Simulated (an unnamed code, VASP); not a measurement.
**As2S3 (relaxed from arsenic sulfide glass) in two plane-wave programs**

Wanted: the spread between two codes on one cell, functional and k mesh. Of the first pair: The structure shown is the end of the unnamed-code relaxation below.

Program: the unnamed code. Level of theory: plane waves, with VASP 6.6.1 beside it; PBE and LDA. Results are calculated unless marked as measured.

## Step 1: Starting point

The cell holds 50 atoms: 20 As and 30 S. Cell: a = 11.819 Å, b = 11.278 Å, c = 11.993 Å, α = 90.0°, β = 90.0°, γ = 90.0°. As first built, before any earlier steps moved the atoms or strained the cell (in the runner's words): 50 atoms (20 As, 30 S) placed at random at 3.186 g/cm^3 and pushed apart to contact distance.

## Step 2: unnamed code: relaxation, PBE

The unnamed code runs on its default PAW (the set named soft_2) files.

This run makes the geometry at which the two programs are then compared.

Contents of input.yaml:

```yaml
crystal:
  lattice:
    - [11.81862, 0.0, 0.0]
    - [0.0, 11.27795, 0.0]
    - [0.0, 0.0, 11.99287]
  atoms:
    - { symbol: As, position: [0.23752, 0.87707, 0.27173] }
    - { symbol: As, position: [0.68508, 0.01665, 0.34401] }
    - { symbol: As, position: [0.59294, 0.35573, 0.54318] }
    - { symbol: As, position: [0.22427, 0.71956, 0.54531] }
    - { symbol: As, position: [0.49029, 0.63945, 0.53886] }
    - { symbol: As, position: [0.17507, 0.21496, 0.25586] }
    - { symbol: As, position: [0.97732, 0.18895, 0.75992] }
    - { symbol: As, position: [0.11813, 0.46108, 0.98146] }
    - { symbol: As, position: [0.82931, 0.55537, 0.83659] }
    - { symbol: As, position: [0.46185, 0.07995, 0.9274] }
    - { symbol: As, position: [0.85921, 0.86422, 0.73129] }
    - { symbol: As, position: [0.66181, 0.56424, 0.06463] }
    - { symbol: As, position: [0.10026, 0.46831, 0.56597] }
    - { symbol: As, position: [0.96863, 0.6266, 0.98021] }
    - { symbol: As, position: [0.68262, 0.24884, 0.7083] }
    - { symbol: As, position: [0.58428, 0.39756, 0.82946] }
    - { symbol: As, position: [0.53075, 0.95044, 0.69682] }
    - { symbol: As, position: [0.85847, 0.88427, 0.14016] }
    - { symbol: As, position: [0.10635, 0.01983, 0.17932] }
    - { symbol: As, position: [0.49319, 0.93834, 0.41067] }
    - { symbol: S, position: [0.13204, 0.28084, 0.75896] }
    - { symbol: S, position: [0.55232, 0.74861, 0.38768] }
    - { symbol: S, position: [0.21897, 0.57159, 0.67945] }
    - { symbol: S, position: [0.87424, 0.70805, 0.24368] }
    - { symbol: S, position: [0.8634, 0.32457, 0.6835] }
    - { symbol: S, position: [0.8615, 0.56714, 0.13437] }
    - { symbol: S, position: [0.90449, 0.66576, 0.69928] }
    - { symbol: S, position: [0.46203, 0.75593, 0.69293] }
    - { symbol: S, position: [0.67414, 0.93834, 0.16903] }
    - { symbol: S, position: [0.19176, 0.5039, 0.15414] }
    - { symbol: S, position: [0.98466, 0.92521, 0.59208] }
    - { symbol: S, position: [0.14952, 0.89107, 0.63323] }
    - { symbol: S, position: [0.08354, 0.63431, 0.44739] }
    - { symbol: S, position: [0.66011, 0.54291, 0.57095] }
    - { symbol: S, position: [0.01868, 0.29626, 0.04125] }
    - { symbol: S, position: [0.62157, 0.98624, 0.86297] }
    - { symbol: S, position: [0.00426, 0.30552, 0.21246] }
    - { symbol: S, position: [0.94659, 0.97978, 0.28293] }
    - { symbol: S, position: [0.63517, 0.2092, 0.29843] }
    - { symbol: S, position: [0.15787, 0.19982, 0.44452] }
    - { symbol: S, position: [0.69333, 0.67874, 0.91551] }
    - { symbol: S, position: [0.24531, 0.35146, 0.49088] }
    - { symbol: S, position: [0.40391, 0.97832, 0.24502] }
    - { symbol: S, position: [0.44339, 0.26328, 0.82226] }
    - { symbol: S, position: [0.35037, 0.98302, 0.81469] }
    - { symbol: S, position: [0.22588, 0.78995, 0.09847] }
    - { symbol: S, position: [0.67233, 0.37332, 0.00339] }
    - { symbol: S, position: [0.30935, 0.62826, 0.10573] }
    - { symbol: S, position: [0.72108, 0.90345, 0.61159] }
    - { symbol: S, position: [0.72857, 0.30113, 0.41437] }
kpoints:
  mp_grid: { grid: [1, 1, 1] }
hamiltonian:
  xc: pbe
scf:
  occupations: { method: fermi_dirac, width: 0.05 }
output:
  forces: true
  stress: true
basis:
  ecutwfc: "300 eV"
relax:
  f_tol: 0.04
  max_steps: 40
  cell: { stress_tol: 0.1, fix: [alpha, beta, gamma] }
```

Command:

```bash
$ dft run input.yaml --threads 8 --pin off --max-ram 15360MiB --backend cpu --events-out ev --progress --plain --runs-dir out
```

Numbers of over 12 decimals in the logs are rounded to 6 here.

The program printed:

```text
Warning: basis.ecutwfc = 300 eV is below the records' recommended 420 eV, and the density's cutoff is lower with it unless basis.ecutrho_ratio is high enough to keep the records' density cutoff: compare with a run at a higher cutoff
The last accepted step is kept in <dir> (removed where the run ends without a failure and the disk answers)
Engine: dft, x86_64-unknown-linux-gnu
Pseudopotentials: kind: paw
Pseudopotential: As, paw, valence charge 15, recommended cutoff 420 eV (normal), As.paw
Pseudopotential: S, paw, valence charge 6, recommended cutoff 420 eV (normal), S.paw
Functional definition: PBE
  parameter kappa = 0.804
  parameter beta = 0.066725
  exchange = pbe_x(kappa = kappa, mu = beta*pi^2/3)
  correlation = pbe_c(beta = beta)
Crystal: 50 atoms, lattice volume = 1598.527 Å³
Basis set: ecut = 300 eV, 18835 PW (Γ), exchange–correlation on 144×128×144 points (8 copies of the dense FFT grid, shifted against one another)
Bands: 290, of which v1, the nominal top of the filled ones, is band 240 counted from 1 (239 counted from 0)
Symmetry: 1 space group operations
Space group: P1 (ITA 1), of the structure as read, at distance tolerance 1.2e-4 Å
k-points: 1
Non-local potential: As, projectors of the file, l = 0: 2, l = 1: 2, l = 2: 3, l = 3: 1
Non-local potential: S, projectors of the file, l = 0: 2, l = 1: 2, l = 2: 2
PAW form: soft (Blöchl's): semilocal exchange-correlation on the pseudo side does not see the compensation charge
PAW one-centre angular grid: As, 590 points (default); XC on 64 Gauss nodes
PAW one-centre angular grid: S, 110 points (default); XC on 64 Gauss nodes
Initial density: superposition of atomic densities (neutral atoms: chi_scale 0, normalization atom), corrected by the library's trained network
Initial wavefunctions: pseudopotential atomic-orbital guess
Functional: x = pbe(κ = 0.804, μ = 0.219515), c = pbe(β = 0.066725)
SCF iter   1: F=—  HF=-124184.378136 eV  |F-HF|=—  |Δ(HF+E_count)|=         —  Δρ=3.13e-3  dr2=3.88e-1  ethr=1.77e-3  ⟨swp⟩=6.0  Hψ=1071  notcnv=0
preconditioner: auto → Resta (q_TF=auto, 2.233 Å⁻¹)  ε∞=4.1  [insulator: Δε(μ)=1.415 eV  Ē_g=8.846 eV  σ=0.050 eV  W_gap=1.00  n_scr=288 (ndim 8)  ℏωp=15.5 eV  f_vac=0.225  D(μ)=0.00/eV (n_scr^D=0)  ε∞_Penn≈4.1]
SCF iter   2: F=—  HF=-124184.267022 eV  |F-HF|=—  |Δ(HF+E_count)|=   1.11e-1  Δρ=1.64e-3  dr2=6.98e-2  ethr=8.09e-5  ⟨swp⟩=3.0  Hψ=581  notcnv=0  defer=25
SCF iter   3: F=—  HF=-124184.256025 eV  |F-HF|=—  |Δ(HF+E_count)|=   1.10e-2  Δρ=6.12e-4  dr2=1.16e-2  ethr=1.46e-5  ⟨swp⟩=2.0  Hψ=330  notcnv=0  defer=25
SCF iter   4: F=—  HF=-124184.255326 eV  |F-HF|=—  |Δ(HF+E_count)|=   6.99e-4  Δρ=2.21e-4  dr2=1.94e-3  ethr=2.41e-6  ⟨swp⟩=2.0  Hψ=341  notcnv=0  defer=25
SCF iter   5: F=—  HF=-124184.255439 eV  |F-HF|=—  |Δ(HF+E_count)|=   1.13e-4  Δρ=1.11e-4  dr2=5.06e-4  ethr=4.05e-7  ⟨swp⟩=2.0  Hψ=372  notcnv=0  defer=25
SCF iter   6: F=—  HF=-124184.255496 eV  |F-HF|=—  |Δ(HF+E_count)|=   5.61e-5  Δρ=4.33e-5  dr2=7.25e-5  ethr=1.05e-7  ⟨swp⟩=2.0  Hψ=372  notcnv=0  defer=25
SCF iter   7: F=—  HF=-124184.256336 eV  |F-HF|=—  |Δ(HF+E_count)|=   8.40e-4  Δρ=1.52e-5  dr2=7.75e-6  ethr=1.51e-8  ⟨swp⟩=2.0  Hψ=411  notcnv=0  defer=39
SCF iter   8: F=—  HF=-124184.256341 eV  |F-HF|=—  |Δ(HF+E_count)|=   5.11e-6  Δρ=6.07e-6  dr2=1.46e-6  ethr=1.62e-9  ⟨swp⟩=2.0  Hψ=427  notcnv=0  defer=39
SCF iter   9: F=—  HF=-124184.256341 eV  |F-HF|=—  |Δ(HF+E_count)|=   7.13e-7  Δρ=2.34e-6  dr2=2.25e-7  ethr=3.05e-10  ⟨swp⟩=2.0  Hψ=427  notcnv=0  defer=39
SCF iter  10: F=-124184.256342 eV  HF=-124184.256342 eV  |F-HF|=6.74e-9  |Δ(HF+E_count)|=   1.10e-7  Δρ=9.24e-7  dr2=3.51e-8  ethr=2.08e-11  ⟨swp⟩=4.0  Hψ=797  notcnv=0
SCF 1 converged in 10 iterations: F = -124184.256342 eV  dr2 = 3.51e-8
  greatest PAW one-centre occupation: 0.999 electrons in one spin orbital (limit 2), on the As atom at site 16 (counted from 0), in its partial waves of l = 2
relax step   1: F+E_penalty+E_count = -124184.25634157 eV  Δ(F+E_penalty+E_count) = +0.000e0 eV  max|allowed force component| = 3.009e-2 eV/Å  Δτ_max = 0.0000 Å  P = +0.017 GPa  Ω = 1598.527 Å³  fix = [alpha, beta, gamma]  reactions: alpha +0.141, beta -0.056, gamma -0.099 GPa/rad  (10 SCF iters, dr2 threshold 1.00e-7 eV, accepted)
Initial density: handed on by an earlier stage of this run
Initial wavefunctions: pseudopotential atomic-orbital guess (no wavefunctions were taken with the density)
iter 1 solved again at ethr=8.99e-8 eV; its pass at ethr=3.10e-3 eV (dr2=4.32e-4 eV) is discarded
SCF iter   1: F=—  HF=-124184.255520 eV  |F-HF|=—  |Δ(HF+E_count)|=         —  Δρ=4.31e-6  dr2=2.09e-7  ethr=8.99e-8  ⟨swp⟩=3.0  Hψ=1804  notcnv=0
preconditioner: auto → Resta (q_TF=auto, 2.233 Å⁻¹)  ε∞=4.1  [insulator: Δε(μ)=1.240 eV  Ē_g=8.834 eV  σ=0.050 eV  W_gap=1.00  n_scr=288 (ndim 8)  ℏωp=15.5 eV  f_vac=0.225  D(μ)=0.00/eV (n_scr^D=0)  ε∞_Penn≈4.1]
[...]
SCF 2 converged in 6 iterations: F = -124184.256342 eV  dr2 = 1.91e-9
[...]
Entropy (-TS):   -0.000014 eV (-0.000 meV/atom)
Fermi energy:    3.345412 eV
--- Per-component energies (eV) ---
  E_band       = -7487.042579
  E_kinetic    = 5189.754511
  E_local      = -64578.954257  (includes V_loc(G=0)·N_el)
  E_nonlocal   = -12503.627761
  E_hartree    = 32065.246098
  E_xc         = -4462.194492
  E_vxc        = -4156.561493  (∫ρ·V_xc dr)
  E_paw        = -54736.073608  (= ΣΔE_a)
  E_vpaw       = 4431.848361  (= ΣTr[D̂ρ^β])
  E_aug_tail   = 0.003323  (compensation charges beyond the density's cutoff)
  E_ewald      = -25158.410143
  E_smearing   = -0.000014  (= −TS)
  E_closure    = 0.000000  (closes the sum)
  Σ components = -124184.256342   (vs F -124184.256342, Δ=0.00e0)
--- Forces (eV/Å), atoms counted from 1 ---
  atom   1  As     0.00357493    -0.01703629     0.02391865
  atom   2  As     0.00707459    -0.00028693     0.00780047
  atom   3  As     0.00050523     0.00702489     0.00671509
  atom   4  As     0.00758785    -0.00083966    -0.00717536
  atom   5  As    -0.01901616    -0.00654236     0.00233006
  atom   6  As    -0.00081165     0.00598052     0.01359777
  atom   7  As     0.03008894    -0.00988740     0.01004780
  atom   8  As     0.01721548     0.00879808    -0.01510369
  atom   9  As    -0.00021178     0.01306096    -0.01834921
  atom  10  As     0.00060083    -0.01634414    -0.00278123
  atom  11  As    -0.00851722     0.01469600     0.02005998
  atom  12  As    -0.02021009    -0.00729592    -0.01024582
  atom  13  As    -0.01140234    -0.00860047     0.00831564
  atom  14  As     0.00517460     0.00567019     0.02103237
  atom  15  As    -0.00022578    -0.01005541     0.00924228
  atom  16  As    -0.01103950     0.00343423    -0.00835873
  atom  17  As    -0.01123856     0.00832109     0.01295525
  atom  18  As    -0.01391706     0.01163784     0.02629267
  atom  19  As    -0.00741215     0.02139314     0.00837607
  atom  20  As    -0.01274802     0.00310833    -0.00852897
  atom  21  S     -0.01823322    -0.01311073     0.00171170
  atom  22  S      0.00812548    -0.01045716     0.01105929
  atom  23  S      0.01181967     0.00116673     0.01783625
  atom  24  S      0.00078781    -0.01899142    -0.00095594
[...]
atom  43  S      0.00873406     0.00069322    -0.01575391
  atom  44  S     -0.00267263     0.01261604    -0.01276815
  atom  45  S     -0.00914532     0.00328497    -0.00630707
  atom  46  S      0.00232033     0.00643006     0.00205097
  atom  47  S      0.00991579     0.01549601     0.02030432
  atom  48  S      0.00765626     0.00296853    -0.01472004
  atom  49  S     -0.01002774    -0.00881625     0.00432943
  atom  50  S      0.01557629     0.00427051    -0.00063176
  max |Σ_I F_I| component: 9.27e-6 eV/Å
--- Stress (GPa, compression-positive) ---
        0.023298       0.098772       0.055855
        0.098772      -0.000336      -0.140522
        0.055855      -0.140522       0.029100
  P = ⅓ Tr σ = 0.0174 GPa (0.174 kbar)
--- Relaxed structure (1 steps of the walk, 1 accepted, 1 SCFs on fresh bases) ---
  F+E_penalty+E_count = -124184.25634159 eV   max|allowed force component| = 3.009e-2 eV/Å   (the final SCF, on the basis selected at the relaxed cell)
  cell:  # Å, volume = 1598.5273 Å³
    - [11.81862, 0.0, 0.0]
    - [0.0, 11.27795, 0.0]
    - [0.0, 0.0, 11.99287]
  atoms:
    - { symbol: As, position: [0.237520, 0.877070, 0.271730] }
    - { symbol: As, position: [0.68508, 0.016650, 0.34401] }
    - { symbol: As, position: [0.592940, 0.35573, 0.543180] }
    - { symbol: As, position: [0.224270, 0.719560, 0.54531] }
    - { symbol: As, position: [0.49029, 0.639450, 0.538860] }
    - { symbol: As, position: [0.175070, 0.214960, 0.255860] }
    - { symbol: As, position: [0.97732, 0.18895, 0.75992] }
    - { symbol: As, position: [0.11813, 0.461080, 0.98146] }
    - { symbol: As, position: [0.829310, 0.555370, 0.836590] }
    - { symbol: As, position: [0.461850, 0.079950, 0.927400] }
    - { symbol: As, position: [0.85921, 0.864220, 0.731290] }
    - { symbol: As, position: [0.66181, 0.564240, 0.064630] }
    - { symbol: As, position: [0.10026, 0.468310, 0.565970] }
    - { symbol: As, position: [0.96863, 0.6266, 0.980210] }
    - { symbol: As, position: [0.682620, 0.248840, 0.7083] }
    - { symbol: As, position: [0.58428, 0.397560, 0.829460] }
    - { symbol: As, position: [0.53075, 0.950440, 0.696820] }
    - { symbol: As, position: [0.858470, 0.884270, 0.140160] }
    - { symbol: As, position: [0.106350, 0.019830, 0.17932] }
    - { symbol: As, position: [0.493190, 0.938340, 0.41067] }
    - { symbol: S, position: [0.13204, 0.280840, 0.75896] }
    - { symbol: S, position: [0.552320, 0.74861, 0.387680] }
    - { symbol: S, position: [0.218970, 0.571590, 0.679450] }
    - { symbol: S, position: [0.87424, 0.708050, 0.24368] }
    - { symbol: S, position: [0.8634, 0.324570, 0.6835] }
    - { symbol: S, position: [0.8615, 0.567140, 0.134370] }
    - { symbol: S, position: [0.904490, 0.665760, 0.699280] }
    - { symbol: S, position: [0.462030, 0.755930, 0.69293] }
    - { symbol: S, position: [0.674140, 0.938340, 0.169030] }
    - { symbol: S, position: [0.191760, 0.503900, 0.154140] }
    - { symbol: S, position: [0.98466, 0.925210, 0.59208] }
    - { symbol: S, position: [0.149520, 0.891070, 0.63323] }
    - { symbol: S, position: [0.08354, 0.63431, 0.447390] }
    - { symbol: S, position: [0.66011, 0.54291, 0.57095] }
    - { symbol: S, position: [0.01868, 0.296260, 0.04125] }
    - { symbol: S, position: [0.62157, 0.986240, 0.862970] }
    - { symbol: S, position: [0.00426, 0.305520, 0.212460] }
    - { symbol: S, position: [0.94659, 0.979780, 0.28293] }
    - { symbol: S, position: [0.63517, 0.209200, 0.298430] }
    - { symbol: S, position: [0.157870, 0.19982, 0.444520] }
    - { symbol: S, position: [0.693330, 0.678740, 0.915510] }
    - { symbol: S, position: [0.245310, 0.351460, 0.49088] }
    - { symbol: S, position: [0.403910, 0.97832, 0.245020] }
    - { symbol: S, position: [0.443390, 0.263280, 0.82226] }
    - { symbol: S, position: [0.350370, 0.983020, 0.814690] }
    - { symbol: S, position: [0.225880, 0.789950, 0.098470] }
    - { symbol: S, position: [0.67233, 0.373320, 0.00339] }
    - { symbol: S, position: [0.30935, 0.628260, 0.10573] }
    - { symbol: S, position: [0.72108, 0.90345, 0.611590] }
    - { symbol: S, position: [0.728570, 0.301130, 0.414370] }
[key lines of the parts left out:]
SCF converged after 6 iterations
Free energy (F): -124184.256342 eV
```

Elapsed: 3.9 s, on 8 threads of Intel Xeon 6975P-C (Granite Rapids), shared host; peak memory 1.2 GiB.

Reading the cycles: dr2 is the Hartree energy of the density residual (eV), the measure of convergence; HF is the Harris–Foulkes estimate of the energy, which meets the free energy F at convergence.

(Part 1 of 3 ends here.)

[Lines on the potential files, build, host, timing and source positions are cut from VASP's logs without a mark.]

[Logs are printed without paths, hosts, clocks, repeated set-up lines and the standing remarks that a program may print on its own settings, such as how far it seeks lower states.]

[Hosts, paths, dates, database ids (printed as entryN), source tags and the programs' standing remarks are cut or masked in the printed files.]

[VASP runs that did not converge can be left out without a line of their own.]
